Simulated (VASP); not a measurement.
# LaCdSn (P1) in VASP: single point with r2SCAN

Aim: the single point of LaCdSn with r2SCAN.

Program: VASP 6.6.1. These are calculated values, not measurements. Logs are shortened: lines on timing, memory, paths and dates and some standing lists are left out, and cuts for length are marked.

## Step 1: The structure

The typed cell holds 6 atoms: a = 4.621 Å, b = 4.623 Å, c = 8.548 Å, α = 74.28°, β = 74.46°, γ = 90.10°.

The cell was built by a generator and needn't be a form met in nature.

## Step 2: Single point, r2SCAN

File POSCAR:

```
LaCdSn
1.0
   -0.0039307900      4.6213970900      0.0047735300
    4.6234307100     -0.0039307900     -0.0024830800
    2.3139957700      2.3005711000     -7.9005270100
La Sn Cd
2 2 2
Direct
    0.9539500000      0.9199750000      0.0421750000
    0.7449090000      0.2813340000      0.4785790000
    0.4183860000      0.3485350000      0.2054310000
    0.1469460000      0.6724990000      0.6763510000
    0.5715480000      0.6456420000      0.8622700000
    0.3323730000      0.7890940000      0.3396840000
```

File INCAR.step1:

```
PREC = Accurate
ENCUT = 520
ISMEAR = -1
SIGMA = 0.1
LREAL = False
LASPH = True
NELM = 60
NBANDS = 46
GGA = PE
ALGO = Normal
EDIFF = 1E-4
LWAVE = True
LCHARG = False
```

File INCAR.step2:

```
PREC = Accurate
ENCUT = 520
EDIFF = 1E-7
ISMEAR = -1
SIGMA = 0.1
LREAL = False
LASPH = True
NELM = 60
ALGO = Normal
ISIF = 2
LWAVE = False
LCHARG = False
METAGGA = R2SCAN
LMIXTAU = True
NBANDS = 46
ISTART = 1
```

File KPOINTS:

```
Automatic mesh
0
Gamma
  4 4 3
  0.5 0 0.5
```

Potentials or basis: VASP PAW PBE potentials, release 64 (La, Sn_d, Cd).

Launch:

```sh
$ cat potpaw_PBE.64/La/POTCAR potpaw_PBE.64/Sn_d/POTCAR potpaw_PBE.64/Cd/POTCAR > POTCAR
$ cp INCAR.step1 INCAR
$ mpirun -np 1 vasp_std > vasp.out
$ cp INCAR.step2 INCAR
$ mpirun -np 1 vasp_std > vasp.out
```

OUTCAR:

```text
PREC = Accurate
   ENCUT = 520
   EDIFF = 1E-7
   ISMEAR = -1
   LREAL = False
   LASPH = True
   NELM = 60
   ISIF = 2
   METAGGA = R2SCAN
   ISTART = 1

 ion  position               nearest neighbor table
   1  0.954  0.920  0.042-   5 3.10   6 3.21   5 3.29   3 3.34   6 3.38   3 3.42   4 3.51   3 3.63
                             3 3.68
   2  0.745  0.281  0.479-   3 3.05   6 3.21   3 3.31   6 3.32   6 3.59   4 3.59   4 3.60   4 3.65
                             4 3.65   5 3.66   6 3.70
   3  0.418  0.349  0.205-   6 2.51   6 2.58   5 2.77   2 3.05   2 3.31   1 3.34   1 3.42   1 3.63
                             1 3.68
   4  0.147  0.672  0.676-   6 2.67   5 2.69   5 2.82   1 3.51   2 3.59   2 3.60   2 3.65   2 3.65

   5  0.572  0.646  0.862-   4 2.69   3 2.77   4 2.82   1 3.10   1 3.29   2 3.66
   6  0.332  0.789  0.340-   3 2.51   3 2.58   4 2.67   2 3.21   1 3.21   2 3.32   1 3.38   2 3.59
                             2 3.70

  LATTYP: Found a triclinic cell.
 ALAT       =     4.6234330477
 B/A-ratio  =     1.4126995988
 C/A-ratio  =     1.8482733610
 COS(alpha) =     0.0008163645
 COS(beta)  =     0.2699885178
 COS(gamma) =     0.7066608103

  Lattice vectors:

 A1 = (   4.6234307100,  -0.0039307900,  -0.0024830800)
 A2 = (   4.6194999200,   4.6174663000,   0.0022904500)
 A3 = (   2.3094349400,  -2.3045018900,   7.8980439300)

Analysis of symmetry for initial positions (statically):
=====================================================================
 Subroutine PRICEL returns:
 Original cell was already a primitive cell.

 Routine SETGRP: Setting up the symmetry group for a
 triclinic supercell.

 Subroutine GETGRP returns: Found  1 space group operations
 (whereof  1 operations were pure point group operations)
 out of a pool of  2 trial point group operations.

The static configuration has the point symmetry C_1 .

Analysis of symmetry for dynamics (positions and initial velocities):
=====================================================================
 Subroutine PRICEL returns:
 Original cell was already a primitive cell.

 Routine SETGRP: Setting up the symmetry group for a
 triclinic supercell.

 Subroutine GETGRP returns: Found  1 space group operations
 (whereof  1 operations were pure point group operations)
 out of a pool of  2 trial point group operations.

The dynamic configuration has the point symmetry C_1 .

 Subroutine INISYM returns: Found  1 space group operations
 (whereof  1 operations are pure point group operations),
 and found     1 'primitive' translations

[... 105 lines left out ...]
   IBRION =     -1    ionic relax: 0-MD 1-quasi-New 2-CG
   NFREE  =      0    steps in history (QN), initial steepest desc. (CG)
   ISIF   =      2    stress and relaxation
   ISYM   =      2    0-nonsym 1-usesym 2-fastsym
   POTIM  = 0.5000    time-step for ionic-motion
   TEBEG  =    0.0;   TEEND  =   0.0 temperature during run
   PSTRESS=    0.0 pullay stress
   NELECT =      74.0000    total number of electrons
   NUPDOWN=      -1.0000    fix difference up-down
   EMIN   =  10.00;   EMAX   =-10.00  energy-range for DOS
   EFERMI =   0.00;   METHOD = LEGACY
   ISMEAR =    -1;   SIGMA  =   0.10  broadening in eV -4-tet -1-fermi 0-gaus
   EFERMI_NEDOS =   21; number of points for ismear=-14 and -15
   IALGO  =     38    algorithm
   IMIX   =      4    mixing-type and parameters
     AMIX     =   0.40;   BMIX     =  1.00
     AMIX_MAG =   1.60;   BMIX_MAG =  1.00
  volume/ion in A,a.u.               =      28.14       189.89
  Fermi-wavevector in a.u.,A,eV,Ry     =   1.243560  2.349988 21.040621  1.546442
  Thomas-Fermi vector in A             =   2.377866
   LORBIT       =      0    0 simple, 1 ext, 2 COOP (PROOUT), +10 PAW based schemes
   METAGGA = R2SCAN    functional components
   LHFCALC =     F    Hartree Fock is set to
   AEXX    =    0.0000 exact exchange contribution
   IVDW    =     0    specifies the selected vdW correction
   LEPSILON=     F    determine dielectric tensor
   LRPA    =     F    only Hartree local field effects (RPA)
 non-spin polarized calculation
  energy-cutoff  :      520.00
  volume of cell :      168.83
 maximum number of plane-waves:      4562
 NGX is ok and might be reduce to    36
   NGX = 17   NGY = 17   NGZ = 31

 number of electron      74.0000004 magnetization

 Free energy of the ion-electron system (eV)
  ---------------------------------------------------
  ext. energy  EPLUGINS =         0.00000000
  ---------------------------------------------------
  free energy    TOTEN  =      -151.80660011 eV

  energy without entropy =     -151.69131982  energy(sigma->0) =     -151.74895997

 E-fermi :   6.6816     XC(G=0): -10.8648

 val. band max:        6.6618588493   @ k =   0.1250   0.2500   0.5000
 cond. band min:       6.6837045893   @ k =   0.1250   0.0000   0.1667
 fundamental gap:      0.0218457399
 Fermi energy:         6.6816160687

 k-point     1 :       0.1250    0.0000    0.1667
  band No.  band energies     occupation
      1     -27.5810      2.00000
      2     -27.4476      2.00000
      3     -15.2308      2.00000
      4     -15.1966      2.00000
      5     -15.0991      2.00000
      6     -15.0909      2.00000
[... 1165 lines left out ...]
     45       8.7475      0.00000
     46       8.7779      0.00000

------------------------ aborting loop because EDIFF is reached ----------------------------------------

  FORCE on cell =-STRESS in cart. coord.  units (eV):
  Direction    XX          YY          ZZ          XY          YZ          ZX
  --------------------------------------------------------------------------------------
  -------------------------------------------------------------------------------------
  Total        6.6907148      5.0460359      8.9290307      0.5004776     -0.1538917      0.3714486
  in kB       63.4932198     47.8856261     84.7342816      4.7494084     -1.4603938      3.5249545
  external PRESSURE =      65.3710425 kB  Pullay stress =       0.0000000 kB

 VOLUME and BASIS-vectors are now :
 -----------------------------------------------------------------------------
  energy-cutoff  :      520.00
  volume of cell :      168.83
      direct lattice vectors                 reciprocal lattice vectors
    -0.003930790  4.621397090  0.004773530     0.000217777  0.216319837  0.063054414
     4.623430710 -0.003930790 -0.002483080     0.216323752  0.000118516  0.063393860
     2.313995770  2.300571100 -7.900527010    -0.000067857  0.000130664 -0.126555661

 POSITION                                       TOTAL-FORCE (eV/Angst)
 -----------------------------------------------------------------------------------
      4.34728      4.50199     -0.33094         0.871795      0.818492      0.907875
      2.40523      4.54242     -3.77817        -0.777210      0.665261     -2.080535
      2.08515      2.40477     -1.62188         0.488970     -0.692457      2.457721
      4.67375      2.23245     -5.34450        -0.174307      0.450276     -0.532028
      4.97812      4.62253     -6.81126        -0.425272     -0.814102      0.522265
      4.43304      2.31439     -2.68406         0.016023     -0.427470     -1.275297
 -----------------------------------------------------------------------------------
    total drift:                                0.000432      0.000148      0.005343

  FREE ENERGIE OF THE ION-ELECTRON SYSTEM (eV)
  ---------------------------------------------------
  free  energy   TOTEN  =      -151.8066001118 eV

  energy  without entropy=     -151.6913198224  energy(sigma->0) =     -151.74895997
```

Wall time 12 min (1 thread of Intel Xeon Platinum 8488C (Sapphire Rapids), shared host); peak memory 0.42 GiB.

Results:

```
Free energy            : -151.8066 eV
Pressure               : 6.5 GPa
Largest force          : 2.600 eV/Å
Band gap on the k mesh : none (metal or under the smearing width)
```

Forces on the atoms (eV/Å):
```
La   0.872  0.818  0.908
La  -0.777  0.665 -2.081
Sn   0.489 -0.692  2.458
Sn  -0.174  0.450 -0.532
Cd  -0.425 -0.814  0.522
Cd   0.016 -0.427 -1.275
```

Stress tensor (GPa, compression positive):
```
 6.35  0.47  0.35
 0.47  4.79 -0.15
 0.35 -0.15  8.47
```

Caveat: the PAW data sets were made with another functional, which shifts forces and pressure a little.
